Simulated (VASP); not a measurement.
OSZICAR of a VASP run on TiPbO3 (space group P4mm):

### OSZICAR
```
       N       E                     dE             d eps       ncg     rms          rms(c)
DAV:   1     0.502887022416E+03    0.50289E+03   -0.15494E+04 21070   0.691E+02
DAV:   2     0.179247007302E+02   -0.48496E+03   -0.43056E+03 20024   0.239E+02
DAV:   3    -0.458016000534E+02   -0.63726E+02   -0.61045E+02 23016   0.827E+01
DAV:   4    -0.492521208824E+02   -0.34505E+01   -0.33923E+01 25376   0.166E+01
DAV:   5    -0.493337360548E+02   -0.81615E-01   -0.81565E-01 22952   0.259E+00    0.244E+01
DAV:   6    -0.408077986543E+02    0.85259E+01   -0.83607E+00 29274   0.250E+01    0.107E+01
DAV:   7    -0.400891026815E+02    0.71870E+00   -0.57068E+00 22760   0.963E+00    0.764E+00
DAV:   8    -0.398390492853E+02    0.25005E+00   -0.48234E-01 22746   0.358E+00    0.299E+00
DAV:   9    -0.398477902812E+02   -0.87410E-02   -0.12668E-01 26452   0.161E+00    0.162E+00
DAV:  10    -0.398262047302E+02    0.21586E-01   -0.38677E-02 22178   0.951E-01    0.661E-01
DAV:  11    -0.398227829079E+02    0.34218E-02   -0.99750E-03 24548   0.484E-01    0.161E-01
DAV:  12    -0.398227757978E+02    0.71102E-05   -0.80207E-04 25406   0.123E-01    0.537E-02
DAV:  13    -0.398227934235E+02   -0.17626E-04   -0.16478E-04 22900   0.684E-02    0.243E-02
DAV:  14    -0.398227934933E+02   -0.69799E-07   -0.23561E-05 22338   0.187E-02    0.577E-03
DAV:  15    -0.398227937042E+02   -0.21092E-06   -0.11765E-06 26428   0.393E-03    0.381E-03
DAV:  16    -0.398227935178E+02    0.18642E-06   -0.24202E-07 22000   0.275E-03    0.964E-04
DAV:  17    -0.398227935233E+02   -0.55161E-08   -0.29531E-08 12514   0.741E-04
   1 F= -.39822794E+02 E0= -.39822794E+02  d E =-.140844E-13
 imaginary and real dielectric function
```

Question: Which electronic solver shows in the log?

Answer: It is blocked Davidson (ALGO = Normal, or the opening steps of other solvers). The INCAR had ALGO = Normal.

Question: Can the final energy be trusted as converged?

Answer: Self-consistency was reached. It stopped with EDIFF = 1E-7, NELM = 100 (PBEsol GGA, plane waves, VASP's PBE PAW potentials (set 64)). The dielectric response may not be converged in the k-mesh; for small gaps it tends to come out too large.

The structure comes from a measured TiPbO3 entry (P4mm) of the Crystallography Open Database, whose conditions weren't checked. It was relaxed first.
